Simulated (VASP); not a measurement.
Calculation: PBE GGA, VASP's PBE PAW potentials (set 64) (plane waves; VASP).

A VASP calculation is set up with these files.

**KPOINTS**
```
Automatic
0
Gamma
  12 11 12
0 0 0
```

INCAR:
```
SYSTEM = Cr
PREC = Accurate
ENCUT = 400
EDIFF = 1E-6
NELM = 100
ALGO = Normal
LREAL = .FALSE.
LASPH = .TRUE.
ISMEAR = 1
SIGMA = 0.1
GGA = PE
LMAXMIX = 4
ISPIN = 1
LORBIT = 10
LWAVE = .FALSE.
LCHARG = .FALSE.
ISIF = 2
```

**POSCAR**
```
Cr
1
    2.8154870000     0.0000000000     0.0000000000
    0.0000000000     2.9264720000     0.0000000000
    0.0000000000     0.0000000000     2.8307900000
Cr
2
Direct
  0.0000000000   0.0000000000   0.0000000000
  0.5095430000   0.5000000000   0.5000000000
```

POTCAR, in this order: Cr_pv (PBE.64 set). Program: vasp_std.

The resulting files:

### OSZICAR
```
       N       E                     dE             d eps       ncg     rms          rms(c)
DAV:   1     0.196781685059E+03    0.19678E+03   -0.12548E+04  9560   0.154E+03
DAV:   2    -0.153967158798E+02   -0.21218E+03   -0.21054E+03  9856   0.452E+02
DAV:   3    -0.222787792285E+02   -0.68821E+01   -0.68317E+01 12472   0.924E+01
DAV:   4    -0.223693571221E+02   -0.90578E-01   -0.90470E-01 11160   0.109E+01
DAV:   5    -0.223715238454E+02   -0.21667E-02   -0.21661E-02 13128   0.130E+00    0.181E+01
DAV:   6    -0.190470154278E+02    0.33245E+01   -0.19826E+01 10056   0.529E+01    0.272E+00
DAV:   7    -0.190202909699E+02    0.26724E-01   -0.17174E-01 10432   0.486E+00    0.157E+00
DAV:   8    -0.190049397616E+02    0.15351E-01   -0.20822E-02 13296   0.190E+00    0.187E-01
DAV:   9    -0.190048579644E+02    0.81797E-04   -0.33770E-03 10832   0.686E-01    0.118E-01
DAV:  10    -0.190047616014E+02    0.96363E-04   -0.10137E-03 10328   0.343E-01    0.378E-02
DAV:  11    -0.190047563617E+02    0.52397E-05   -0.59327E-05 12368   0.741E-02    0.323E-03
DAV:  12    -0.190047582648E+02   -0.19031E-05   -0.19318E-06  8640   0.108E-02    0.312E-03
DAV:  13    -0.190047583708E+02   -0.10602E-06   -0.11572E-07  4856   0.349E-03
   1 F= -.19004758E+02 E0= -.19004836E+02  d E =0.231474E-03
```

**OUTCAR**
```
------------------------ aborting loop because EDIFF is reached ----------------------------------------
  FORCE on cell =-STRESS in cart. coord.  units (eV):
  Direction    XX          YY          ZZ          XY          YZ          ZX
  --------------------------------------------------------------------------------------
  Total        0.0956810     -1.7572401     -0.1730888      0.0000000      0.0000000      0.0000000
  in kB        6.5725004   -120.7080209    -11.8897817      0.0000000      0.0000000      0.0000000
  external PRESSURE =     -42.0084340 kB  Pullay stress =       0.0000000 kB
  volume of cell :       23.32
      direct lattice vectors                 reciprocal lattice vectors
     2.815487000  0.000000000  0.000000000     0.355178340  0.000000000  0.000000000
     0.000000000  2.926472000  0.000000000     0.000000000  0.341708378  0.000000000
     0.000000000  0.000000000  2.830790000     0.000000000  0.000000000  0.353258278
 POSITION                                       TOTAL-FORCE (eV/Angst)
 -----------------------------------------------------------------------------------
      0.00000      0.00000      0.00000         0.120888      0.000000      0.000000
      1.43461      1.46324      1.41539        -0.120888      0.000000      0.000000
 -----------------------------------------------------------------------------------
    total drift:                                0.000005     -0.000000      0.000012
  FREE ENERGIE OF THE ION-ELECTRON SYSTEM (eV)
  ---------------------------------------------------
  free  energy   TOTEN  =       -19.0047583708 eV

  energy  without entropy=      -19.0049898447  energy(sigma->0) =      -19.00483553

 total charge

# of ion       s       p       d       tot
------------------------------------------
    1        0.437   6.400   4.201  11.038
    2        0.437   6.400   4.201  11.038
--------------------------------------------------
tot          0.874  12.800   8.403  22.076
```
(Selected blocks of OUTCAR.)

**OUTCAR**
```
 val. band max:       10.8699085088   @ k =   0.1667   0.2727   0.0000

 cond. band min:      10.8843786382   @ k =   0.2500   0.0909   0.0833


 Fermi energy:        10.8804343853

 k-point     1 :       0.0000    0.0000    0.0000
  band No.  band energies     occupation
      1     -32.5586      2.00000
      2     -32.4898      2.00000
      3     -32.4772      2.00000
      4     -31.9031      2.00000
      5     -31.8932      2.00000
      6     -31.8918      2.00000
      7       3.0125      2.00000
      8       6.5309      2.00000
      9       6.6450      2.00000
     10       9.8289      2.00000
     11       9.8804      2.00000
     12      10.1406      2.00000
     13      11.8015     -0.00000
     14      12.1108     -0.00000
     15      13.2036      0.00000
     16      13.2653      0.00000

 k-point     2 :       0.0833    0.0000    0.0000
  band No.  band energies     occupation
      1     -32.5465      2.00000
      2     -32.4786      2.00000
      3     -32.4782      2.00000
      4     -31.9153      2.00000
      5     -31.9139      2.00000
      6     -31.9028      2.00000
      7       3.1687      2.00000
      8       6.6156      2.00000
      9       6.7324      2.00000
     10       9.8659      2.00000
     11       9.8815      2.00000
     12      10.1256      2.00000
     13      11.8086     -0.00000
     14      12.0487     -0.00000
     15      13.0134      0.00000
     16      13.0399      0.00000

 k-point     3 :       0.1667    0.0000    0.0000
  band No.  band energies     occupation
      1     -32.5120      2.00000
      2     -32.4839      2.00000
      3     -32.4465      2.00000
      4     -31.9803      2.00000
      5     -31.9442      2.00000
      6     -31.9303      2.00000
      7       3.6239      2.00000
      8       6.8605      2.00000
      9       6.9700      2.00000
     10       9.8357      2.00000
     11      10.0379      2.00000
     12      10.0931      2.00000
     13      11.6108     -0.00000
...
```

The crystal is non-magnetic Cr in a distorted bcc cell: the axes are strained to unequal lengths and the second atom is moved off the body centre along x, hence the forces and the uneven stress. Neither cell nor atoms were relaxed. The crystal is a metal: the "val. band max" and "cond. band min" lines give only the levels on the k-mesh next to the Fermi energy, and the small distance between them is no band gap. The run is one of a series of settings (ISPIN = 1, the spin start removed against the base run), some of them coarse on purpose. The run is not spin-polarised, so no magnetic state was tried.
